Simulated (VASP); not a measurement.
Output of a VASP run:

**OUTCAR**
```
 ion  position               nearest neighbor table
   1  0.000  0.000  0.000-   2 2.61   3 2.61   3 2.61   2 2.61   3 2.61   2 2.61
   2  0.333  0.667  0.240-   1 2.61   1 2.61   1 2.61
   3  0.667  0.333  0.760-   1 2.61   1 2.61   1 2.61
  LATTYP: Found a hexagonal cell.
 ALAT       =     3.6312580000
 C/A-ratio  =     1.7847616446
 Subroutine PRICEL returns:
 Original cell was already a primitive cell.
 Subroutine GETGRP returns: Found 12 space group operations
The static configuration has the point symmetry D_3d.
The dynamic configuration has the point symmetry D_3d.
 Subroutine INISYM returns: Found 12 space group operations
 Subroutine IBZKPT returns following result:
 Found     56 irreducible k-points:

 Following reciprocal coordinates:
            Coordinates               Weight
  0.071429  0.071429  0.125000     12.000000
  0.214286  0.071429  0.125000     12.000000
 -0.071429  0.285714  0.125000     12.000000
  0.357143  0.071429  0.125000     12.000000
 -0.071429  0.428571  0.125000     12.000000
  0.500000  0.071429  0.125000     12.000000
 -0.071429 -0.428571  0.125000     12.000000
 -0.357143  0.071429  0.125000     12.000000
 -0.071429 -0.285714  0.125000     12.000000
 -0.214286  0.071429  0.125000     12.000000
 -0.071429 -0.142857  0.125000     12.000000
 -0.071429  0.071429  0.125000      6.000000
 -0.071429  0.000000  0.125000      6.000000
  0.214286  0.214286  0.125000     12.000000
  0.357143  0.214286  0.125000     12.000000
 -0.214286 -0.428571  0.125000     12.000000
  0.500000  0.214286  0.125000     12.000000
 -0.214286 -0.285714  0.125000     12.000000
 -0.357143  0.214286  0.125000     12.000000
 -0.214286 -0.142857  0.125000     12.000000
 -0.214286  0.214286  0.125000      6.000000
 -0.214286  0.000000  0.125000      6.000000
  0.357143  0.357143  0.125000     12.000000
  0.500000  0.357143  0.125000     12.000000
 -0.357143 -0.142857  0.125000     12.000000
 -0.357143  0.357143  0.125000      6.000000
 -0.357143  0.000000  0.125000      6.000000
  0.500000  0.500000  0.125000      6.000000
  0.071429  0.071429  0.375000     12.000000
  0.214286  0.071429  0.375000     12.000000
 -0.071429  0.285714  0.375000     12.000000
  0.357143  0.071429  0.375000     12.000000
 -0.071429  0.428571  0.375000     12.000000
  0.500000  0.071429  0.375000     12.000000
 -0.071429 -0.428571  0.375000     12.000000
 -0.357143  0.071429  0.375000     12.000000
 -0.071429 -0.285714  0.375000     12.000000
 -0.214286  0.071429  0.375000     12.000000
 -0.071429 -0.142857  0.375000     12.000000
 -0.071429  0.071429  0.375000      6.000000
   k-points           NKPTS =     56   k-points in BZ     NKDIM =     56   number of bands    NBANDS=     16
   number of dos      NEDOS =    301   number of ions     NIONS =      3
   total plane-waves  NPLWV =  23040
   dimension x,y,z NGX =    24 NGY =   24 NGZ =   40
   dimension x,y,z NGXF=    48 NGYF=   48 NGZF=   80
   ions per type =               1   2
   PREC   = accura    normal or accurate (medium, high low for compatibility)
   ISTART =      0    job   : 0-new  1-cont  2-samecut
   ICHARG =      2    charge: 1-file 2-atom 10-const
   ISPIN  =      1    spin polarized calculation?
   LNONCOLLINEAR =      F non collinear calculations
   LSORBIT =      F    spin-orbit coupling
   INIWAV =      1    electr: 0-lowe 1-rand  2-diag
   ENCUT  =  300.0 eV  22.05 Ry    4.70 a.u.   5.13  5.13  9.15*2*pi/ulx,y,z
   NELM   =    100;   NELMIN=  2; NELMDL= -5     # of ELM steps
   EDIFF  = 0.1E-05   stopping-criterion for ELM
   LREAL  =      F    real-space projection
   NLSPLINE    = F    spline interpolate recip. space projectors
   LMAXMIX     =    4 max onsite mixed and CHGCAR
   VOSKOWN=      0    Vosko Wilk Nusair interpolation
   EDIFFG = -.1E-01   stopping-criterion for IOM
   NSW    =     50    number of steps for IOM
...
```

OSZICAR:
```
...
DAV:   5    -0.182072983659E+02   -0.18283E-02   -0.18883E-02  2736   0.770E-01    0.258E-01
DAV:   6    -0.182083209195E+02   -0.10226E-02   -0.17860E-03  2536   0.326E-01    0.149E-01
DAV:   7    -0.182089706805E+02   -0.64976E-03   -0.13742E-03  3024   0.153E-01    0.104E-01
DAV:   8    -0.182089203612E+02    0.50319E-04   -0.52564E-04  2280   0.145E-01    0.217E-02
DAV:   9    -0.182089192233E+02    0.11379E-05   -0.14084E-05  2000   0.252E-02    0.128E-02
DAV:  10    -0.182089181909E+02    0.10324E-05   -0.88081E-06  2048   0.188E-02    0.345E-03
DAV:  11    -0.182089182249E+02   -0.34000E-07   -0.93145E-07   976   0.806E-03
   3 F= -.18208918E+02 E0= -.18196076E+02  d E =-.444227E-01
       N       E                     dE             d eps       ncg     rms          rms(c)
DAV:   1    -0.182205005965E+02   -0.11582E-01   -0.37860E-01  1960   0.765E+00    0.570E-01
DAV:   2    -0.182151766106E+02    0.53240E-02   -0.24493E-02  1992   0.123E+00    0.349E-01
DAV:   3    -0.182141333846E+02    0.10432E-02   -0.16196E-02  2528   0.107E+00    0.241E-01
DAV:   4    -0.182131240372E+02    0.10093E-02   -0.79797E-03  2336   0.547E-01    0.635E-02
DAV:   5    -0.182131185144E+02    0.55228E-05   -0.38562E-04  2280   0.119E-01    0.438E-02
DAV:   6    -0.182131171818E+02    0.13326E-05   -0.71651E-05  2648   0.651E-02    0.139E-02
DAV:   7    -0.182131176162E+02   -0.43443E-06   -0.40224E-06  2056   0.136E-02
   4 F= -.18213118E+02 E0= -.18199759E+02  d E =-.419939E-02
       N       E                     dE             d eps       ncg     rms          rms(c)
DAV:   1    -0.182245541858E+02   -0.11437E-01   -0.50903E-01  1952   0.887E+00    0.663E-01
DAV:   2    -0.182173491625E+02    0.72050E-02   -0.32962E-02  1992   0.144E+00    0.403E-01
DAV:   3    -0.182159132572E+02    0.14359E-02   -0.21455E-02  2512   0.123E+00    0.277E-01
DAV:   4    -0.182145943179E+02    0.13189E-02   -0.10604E-02  2344   0.632E-01    0.743E-02
DAV:   5    -0.182145858100E+02    0.85079E-05   -0.52716E-04  2304   0.138E-01    0.511E-02
DAV:   6    -0.182145837198E+02    0.20902E-05   -0.10039E-04  2616   0.770E-02    0.161E-02
DAV:   7    -0.182145843122E+02   -0.59234E-06   -0.53224E-06  2088   0.157E-02
   5 F= -.18214584E+02 E0= -.18200574E+02  d E =-.566609E-02
       N       E                     dE             d eps       ncg     rms          rms(c)
DAV:   1    -0.182146961606E+02   -0.11244E-03   -0.46617E-03  1936   0.850E-01    0.642E-02
DAV:   2    -0.182146303102E+02    0.65850E-04   -0.27416E-04  1920   0.138E-01    0.373E-02
DAV:   3    -0.182146148798E+02    0.15430E-04   -0.16511E-04  2512   0.112E-01    0.243E-02
DAV:   4    -0.182146061053E+02    0.87745E-05   -0.77421E-05  2344   0.569E-02    0.711E-03
DAV:   5    -0.182146056710E+02    0.43432E-06   -0.44044E-06  1856   0.122E-02
   6 F= -.18214606E+02 E0= -.18200666E+02  d E =-.568745E-02
       N       E                     dE             d eps       ncg     rms          rms(c)
DAV:   1    -0.182146164499E+02   -0.10345E-04   -0.62599E-04  1912   0.314E-01    0.230E-02
DAV:   2    -0.182146077840E+02    0.86659E-05   -0.40750E-05  1960   0.511E-02    0.139E-02
DAV:   3    -0.182146061515E+02    0.16325E-05   -0.27662E-05  2448   0.442E-02    0.100E-02
DAV:   4    -0.182146045228E+02    0.16288E-05   -0.12649E-05  1984   0.220E-02    0.273E-03
DAV:   5    -0.182146044277E+02    0.95079E-07   -0.50530E-07   904   0.532E-03
   7 F= -.18214604E+02 E0= -.18200686E+02  d E =-.568620E-02
```

**OUTCAR**
```
------------------------ aborting loop because EDIFF is reached ----------------------------------------
  FORCE on cell =-STRESS in cart. coord.  units (eV):
  Direction    XX          YY          ZZ          XY          YZ          ZX
  --------------------------------------------------------------------------------------
  Total       -0.0145061     -0.0145061      0.0072310      0.0000000      0.0000000      0.0000000
  in kB       -0.3309396     -0.3309397      0.1649662      0.0000000      0.0000000      0.0000000
  external PRESSURE =      -0.1656377 kB  Pullay stress =       0.0000000 kB
  volume of cell :       70.23
      direct lattice vectors                 reciprocal lattice vectors
     3.537768539  0.000000000  0.000000000     0.282664055  0.163196152 -0.000000000
    -1.768884269  3.063797727 -0.000000000    -0.000000000  0.326392304 -0.000000000
     0.000000000  0.000000000  6.479217492    -0.000000000  0.000000000  0.154339625
  FREE ENERGIE OF THE ION-ELECTRON SYSTEM (eV)
  ---------------------------------------------------
  free  energy   TOTEN  =       -18.2146044277 eV

  energy  without entropy=      -18.1867672633  energy(sigma->0) =      -18.20068585

 reached required accuracy - stopping structural energy minimisation
```
(Selected blocks of OUTCAR.)

File POSCAR:
```
TiSe2
1
    3.6312580000     0.0000000000     0.0000000000
   -1.8156290000     3.1447620000     0.0000000000
    0.0000000000     0.0000000000     6.4809300000
Ti Se
1 2
Direct
  0.0000000000   0.0000000000   0.0000000000
  0.3333330000   0.6666670000   0.2399300000
  0.6666670000   0.3333330000   0.7600700000
```

### Question
Write an INCAR and KPOINTS that could have produced this output.

### Answer
This is not unique; one that fits is the input of the run itself, PBE GGA, plane waves, VASP's PBE PAW potentials (set 64).

### KPOINTS
```
Automatic mesh
0
Gamma
7 7 4
0.5 0.5 0.5
```

### INCAR
```
SYSTEM = TiSe2
PREC = Accurate
ENCUT = 300
EDIFF = 1E-6
NELM = 100
ALGO = Normal
LREAL = .FALSE.
LASPH = .TRUE.
ISMEAR = -1
SIGMA = 0.1
GGA = PE
LMAXMIX = 4
LWAVE = .FALSE.
LCHARG = .FALSE.
ISIF = 3
IBRION = 2
NSW = 50
EDIFFG = -0.01
```

POTCAR, in this order: Ti_sv Se (PBE.64 set). Program: vasp_std.

At this cut-off the stress carries a Pulay error, which pulls relaxed volumes low. Energy and stress use the plane-wave basis of the starting cell.

The structure comes from a computed database's TiSe2 entry; how it stands against other phases isn't given here. This run relaxes it. Symmetry was kept, so distortions that lower it aren't found. The run is one of a series of settings (EDIFFG = -0.01, IBRION = 2, ISIF = 3, NSW = 50 against the base run), some of them coarse on purpose.
